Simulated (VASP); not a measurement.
Calculation: G0W0 on PBE orbitals, VASP's PBE PAW potentials (set 64) (plane waves; VASP 6.6.1).

The input files of a VASP run:

POSCAR:
```
PbSe
1
    0.0000000000     3.0600000000     3.0600000000
    3.0600000000     0.0000000000     3.0600000000
    3.0600000000     3.0600000000     0.0000000000
Pb Se
1 1
Direct
  0.0000000000   0.0000000000   0.0000000000
  0.5000000000   0.5000000000   0.5000000000
```

### KPOINTS
```
Automatic mesh
0
Gamma
  6 6 6
0 0 0
```

### INCAR
```
NOMEGA  =  64
ALGO  =  EVGW0
LWAVE  =  T
SIGMA  =  0.01   # width (eV)
NBANDSGW  =  21
LSPECTRALGW  =  T
NBANDS  =  128
LCHARG  =  F
LASPH  =  T
PREC  =  Normal
ENCUTGW  =  180
ISMEAR  =  0   # Gaussian
SYSTEM  =  PbSe
GGA  =  PE   # PBE
ENCUT  =  500
NELMGW  =  1
LREAL  =  F
```

POTCAR, in this order: Pb_d_GW Se_GW (PBE.64 set). Program: vasp_std. Read from the step before: W*.

The resulting files:

OSZICAR:
```
energies w=
    0.000    0.000    1.470    0.000    2.937    0.000    4.398    0.000
    5.850    0.000    7.292    0.000    8.719    0.000   10.132    0.000
   11.528    0.000   12.907    0.000   14.268    0.000   15.611    0.000
   16.936    0.000   18.244    0.000   19.535    0.000   20.812    0.000
   22.075    0.000   23.325    0.000   24.565    0.000   25.797    0.000
   27.022    0.000   28.243    0.000   29.461    0.000   30.680    0.000
   31.902    0.000   33.129    0.000   34.365    0.000   35.613    0.000
   36.875    0.000   38.155    0.000   39.457    0.000   40.784    0.000
   42.142    0.000   43.534    0.000   44.966    0.000   46.443    0.000
   47.972    0.000   49.560    0.000   51.214    0.000   52.943    0.000
   54.757    0.000   56.668    0.000   58.688    0.000   60.834    0.000
   63.121    0.000   65.571    0.000   68.209    0.000   71.061    0.000
   74.164    0.000   77.557    0.000   81.292    0.000   85.430    0.000
   90.048    0.000   95.241    0.000  101.132    0.000  107.879    0.000
  115.692    0.000  124.848    0.000  135.733    0.000  148.888    0.000
  165.104    0.000  185.578    0.000  212.222    0.000  248.280    0.000
NQ=   1    0.0000    0.0000    0.0000,
 performed        642000 updates of chi_q(r,r)
NQ=   2    0.1667    0.0000    0.0000,
 performed       1778000 updates of chi_q(r,r)
NQ=   3    0.3333    0.0000    0.0000,
 performed       2914000 updates of chi_q(r,r)
NQ=   4    0.5000    0.0000    0.0000,
 performed       3781000 updates of chi_q(r,r)
NQ=   5    0.1667    0.1667    0.0000,
 performed       4793000 updates of chi_q(r,r)
NQ=   6    0.3333    0.1667    0.0000,
 performed       6381000 updates of chi_q(r,r)
NQ=   7    0.5000    0.1667    0.0000,
 performed       7969000 updates of chi_q(r,r)
NQ=   8   -0.3333    0.1667    0.0000,
 performed       9557000 updates of chi_q(r,r)
NQ=   9   -0.1667    0.1667    0.0000,
 performed      10865000 updates of chi_q(r,r)
NQ=  10    0.3333    0.3333    0.0000,
 performed      11877000 updates of chi_q(r,r)
NQ=  11    0.5000    0.3333    0.0000,
 performed      13465000 updates of chi_q(r,r)
NQ=  12   -0.3333    0.3333    0.0000,
 performed      14773000 updates of chi_q(r,r)
NQ=  13    0.5000    0.5000    0.0000,
 performed      15576000 updates of chi_q(r,r)
NQ=  14    0.5000    0.3333    0.1667,
 performed      17174000 updates of chi_q(r,r)
NQ=  15   -0.3333    0.3333    0.1667,
 performed      18633000 updates of chi_q(r,r)
NQ=  16   -0.3333    0.5000    0.1667,
 performed      19941000 updates of chi_q(r,r)
 resolving degeneracies of screened two electron integrals
```

### OUTCAR
```


 k-point   1 :       0.0000    0.0000    0.0000
  band No.  KS-energies  QP-energies   sigma(KS)   V_xc(KS)     V^pw_x(r,r')   Z            occupation Imag(sigma)

      1    -136.2686    -161.5590     -28.5893       5.4449     -36.1616       0.7431       2.0000       1.0536
      2     -13.5854     -21.7403     -20.4742      -9.8472     -25.2251       0.7674       2.0000       0.9358
      3     -13.5854     -21.7403     -20.4742      -9.8472     -25.2251       0.7674       2.0000       0.9358
      4     -13.5854     -21.7403     -20.4742      -9.8472     -25.2251       0.7674       2.0000       0.9358
      5     -13.5815     -21.7714     -20.5128      -9.8837     -25.3202       0.7705       2.0000       0.9594
      6     -13.5815     -21.7714     -20.5128      -9.8837     -25.3202       0.7705       2.0000       0.9594
      7     -10.3962     -11.5230     -13.4248     -11.9065     -19.4031       0.7422       2.0000       2.1958
      8      -3.1023      -4.4663     -14.0257     -12.3045     -15.9179       0.7925       2.0000       0.7395
      9       1.3238       0.5760     -12.5027     -11.5399     -14.2580       0.7767       2.0000       0.5541
     10       1.3238       0.5760     -12.5027     -11.5399     -14.2580       0.7767       2.0000       0.5541
     11       1.3238       0.5760     -12.5027     -11.5399     -14.2580       0.7767       2.0000       0.5541
     12       7.9199       7.9692     -10.0797     -10.1407      -5.9627       0.8083       0.0000      -0.7352
     13       7.9199       7.9692     -10.0797     -10.1407      -5.9627       0.8083       0.0000      -0.7352
     14       7.9199       7.9692     -10.0797     -10.1407      -5.9627       0.8083       0.0000      -0.7352
     15       9.7274       9.7037      -8.1723      -8.1433      -4.0644       0.8155       0.0000      -0.6294
     16       9.7274       9.7037      -8.1723      -8.1433      -4.0644       0.8155       0.0000      -0.6294
     17       9.7274       9.7037      -8.1723      -8.1433      -4.0644       0.8155       0.0000      -0.6294
     18      11.3771      11.5055      -6.3059      -6.4617      -1.7634       0.8237       0.0000      -0.7666
     19      11.5766      11.6378      -8.3678      -8.4417      -3.8599       0.8290       0.0000      -0.7846
     20      12.2074      12.2578      -9.1830      -9.2444      -4.7601       0.8207       0.0000      -0.7957
     21      12.2074      12.2578      -9.1830      -9.2444      -4.7601       0.8207       0.0000      -0.7957

 k-point   2 :       0.1667    0.0000    0.0000
  band No.  KS-energies  QP-energies   sigma(KS)   V_xc(KS)     V^pw_x(r,r')   Z            occupation Imag(sigma)

      1    -136.2684    -161.7491     -28.5893       5.4463     -36.1615       0.7486       2.0000       1.0536
      2     -13.5885     -21.7623     -20.4951      -9.8736     -25.2903       0.7696       2.0000       0.9585
      3     -13.5885     -21.7623     -20.4951      -9.8736     -25.2903       0.7696       2.0000       0.9585
      4     -13.5844     -21.7441     -20.4741      -9.8470     -25.2254       0.7678       2.0000       0.9369
      5     -13.5762     -21.7560     -20.4969      -9.8597     -25.2624       0.7690       2.0000       0.9414
      6     -13.5762     -21.7560     -20.4969      -9.8597     -25.2624       0.7690       2.0000       0.9414
      7     -10.1887     -11.2843     -13.4856     -12.0078     -19.4182       0.7414       2.0000       2.1588
      8      -3.7607      -5.1875     -13.7749     -11.9672     -16.1073       0.7893       2.0000       0.8783
      9       1.3973       0.6347     -12.5027     -11.5220     -14.1926       0.7776       2.0000       0.5346
     10       1.3973       0.6347     -12.5027     -11.5220     -14.1926       0.7776       2.0000       0.5346
     11       1.7763       1.0191     -12.5250     -11.5587     -13.7790       0.7836       2.0000       0.4516
     12       6.3378       6.3213      -9.6782      -9.6578      -6.0632       0.8092       0.0000      -0.5345
     13       6.8685       6.8330      -9.8914      -9.8474      -6.2041       0.8084       0.0000      -0.5825
     14       6.8685       6.8330      -9.8914      -9.8474      -6.2041       0.8084       0.0000      -0.5825
     15       9.5296       9.5180      -7.7523      -7.7381      -3.5653       0.8178       0.0000      -0.6579
     16      10.3051      10.3302      -8.2563      -8.2870      -4.0228       0.8157       0.0000      -0.6755
     17      10.3051      10.3302      -8.2563      -8.2870      -4.0228       0.8157       0.0000      -0.6755
     18      13.1021      13.2903      -7.6315      -7.8589      -2.9149       0.8274       0.0000      -0.9108
     19      13.7236      13.9161      -9.2698      -9.5036      -4.4968       0.8238       0.0000      -0.9910
     20      13.7236      13.9161      -9.2698      -9.5036      -4.4968       0.8238       0.0000      -0.9910
     21      13.7309      13.9219      -8.0956      -8.3259      -3.3202       0.8294       0.0000      -0.9801

 k-point   3 :       0.3333    0.0000    0.0000
  band No.  KS-energies  QP-energies   sigma(KS)   V_xc(KS)     V^pw_x(r,r')   Z            occupation Imag(sigma)

      1    -136.2684    -161.7153     -28.5893       5.4461     -36.1615       0.7477       2.0000       1.0536
      2     -13.6007     -21.7607     -20.4832      -9.8767     -25.2901       0.7693       2.0000       0.9724
      3     -13.6007     -21.7607     -20.4832      -9.8767     -25.2901       0.7693       2.0000       0.9724
      4     -13.5829     -21.7443     -20.4721      -9.8465     -25.2246       0.7681       2.0000       0.9395
      5     -13.5597     -21.7577     -20.5188      -9.8618     -25.2777       0.7693       2.0000       0.9371
      6     -13.5597     -21.7577     -20.5188      -9.8618     -25.2777       0.7693       2.0000       0.9371
      7      -9.6740     -10.6619     -13.6681     -12.3285     -19.5193       0.7375       2.0000       2.0697
      8      -4.9701      -6.5895     -13.3880     -11.3410     -16.2922       0.7911       2.0000       1.1009
      9       1.5957       0.8046     -12.5561     -11.5398     -14.1196       0.7784       2.0000       0.4945
     10       1.5957       0.8046     -12.5561     -11.5398     -14.1196       0.7784       2.0000       0.4945
     11       2.5332       1.7991     -12.1951     -11.2706     -12.6132       0.7941       2.0000       0.2883
     12       4.5477       4.4134      -9.8827      -9.7166      -7.0112       0.8085       0.0000      -0.3495
     13       5.4877       5.3672      -9.7435      -9.5947      -6.5544       0.8104       0.0000      -0.4424
     14       5.4877       5.3672      -9.7435      -9.5947      -6.5544       0.8104       0.0000      -0.4424
     15      10.2974      10.3701      -7.8344      -7.9234      -3.4653       0.8168       0.0000      -0.7321
     16      11.7559      11.9333      -8.3461      -8.5635      -3.8410       0.8161       0.0000      -0.7766
     17      11.7559      11.9333      -8.3461      -8.5635      -3.8410       0.8161       0.0000      -0.7766
     18      15.0306      15.3710      -8.4577      -8.8669      -3.4865       0.8319       0.0000      -1.1591
     19      16.4724      16.9037      -8.9919      -9.5104      -3.8201       0.8316       0.0000      -1.2551
     20      16.4724      16.9037      -8.9919      -9.5104      -3.8201       0.8316       0.0000      -1.2551
     21      17.0333      17.5018      -7.6807      -8.2470      -2.6255       0.8274       0.0000      -1.1162

 k-point   4 :       0.5000    0.0000    0.0000
  band No.  KS-energies  QP-energies   sigma(KS)   V_xc(KS)     V^pw_x(r,r')   Z            occupation Imag(sigma)

      1    -136.2685    -161.5609     -28.5893       5.4454     -36.1616       0.7431       2.0000       1.0536
      2     -13.6069     -21.7630     -20.4760      -9.8772     -25.2871       0.7695       2.0000       0.9786
      3     -13.6069     -21.7630     -20.4760      -9.8772     -25.2871       0.7695       2.0000       0.9786
      4     -13.5824     -21.7449     -20.4705      -9.8461     -25.2239       0.7683       2.0000       0.9411
      5     -13.5513     -21.7664     -20.5309      -9.8639     -25.2883       0.7701       2.0000       0.9359
      6     -13.5513     -21.7664     -20.5309      -9.8639     -25.2883       0.7701       2.0000       0.9359
      7      -9.3282     -10.2062     -13.8327     -12.6332     -19.6691       0.7320       2.0000       2.0139
      8      -5.6045      -7.3861     -13.1584     -10.9191     -16.2555       0.7956       2.0000       1.2083
      9       1.7357       0.9267     -12.6438     -11.6043     -14.1716       0.7781       2.0000       0.4794
     10       1.7357       0.9267     -12.6438     -11.6043     -14.1716       0.7781       2.0000       0.4794
     11       3.2083       2.3848     -12.9325     -11.8938     -13.2941       0.7929       2.0000       0.2828
     12       3.4937       3.4109      -9.0592      -8.9575      -6.2314       0.8145       0.0000      -0.3393
     13       4.9040       4.7570      -9.6312      -9.4503      -6.6079       0.8130       0.0000      -0.4006
     14       4.9040       4.7570      -9.6312      -9.4503      -6.6079       0.8130       0.0000      -0.4006
     15      11.7605      11.8871      -8.0067      -8.1620      -3.2985       0.8158       0.0000      -0.9032
     16      13.3562      13.8252      -8.5440      -9.1191      -3.8186       0.8158       0.0000      -0.8574
     17      13.3562      13.8252      -8.5440      -9.1191      -3.8186       0.8158       0.0000      -0.8574
     18      13.3700      13.7406      -8.4080      -8.8582      -3.7203       0.8231       0.0000      -0.9139
     19      15.0601      15.1525      -8.1091      -8.2208      -3.0653       0.8274       0.0000      -1.1245
     20      15.0601      15.1525      -8.1091      -8.2208      -3.0653       0.8274       0.0000      -1.1245
     21      19.2272      20.0255      -9.3112     -10.2734      -3.9021       0.8296       0.0000      -1.4050

 k-point   5 :       0.1667    0.1667    0.0000
  band No.  KS-energies  QP-energies   sigma(KS)   V_xc(KS)     V^pw_x(r,r')   Z            occupation Imag(sigma)

      1    -136.2685    -161.6093     -28.5893       5.4457     -36.1616       0.7445       2.0000       1.0536
      2     -13.6012     -21.7430     -20.4742      -9.8900     -25.2999       0.7692       2.0000       0.9796
      3     -13.5899     -21.7365     -20.4659      -9.8452     -25.2179       0.7671       2.0000       0.9371
      4     -13.5766     -21.7717     -20.5197      -9.8848     -25.3267       0.7706       2.0000       0.9591
      5     -13.5745     -21.7532     -20.4901      -9.8502     -25.2396       0.7687       2.0000       0.9346
...
```
(Selected blocks of OUTCAR.)

The mesh is coarse and the basis finite, so the quasiparticle values are not converged. VASP warned that its frequency grid is unfit for quasiparticle energies. The Pb 5d levels (bands 2 to 6) come out far too deep. Spin–orbit coupling was left out, which in PbSe makes the gap at L much too wide.

The compound is PbSe in the rock salt structure. The cell was not relaxed at this level.
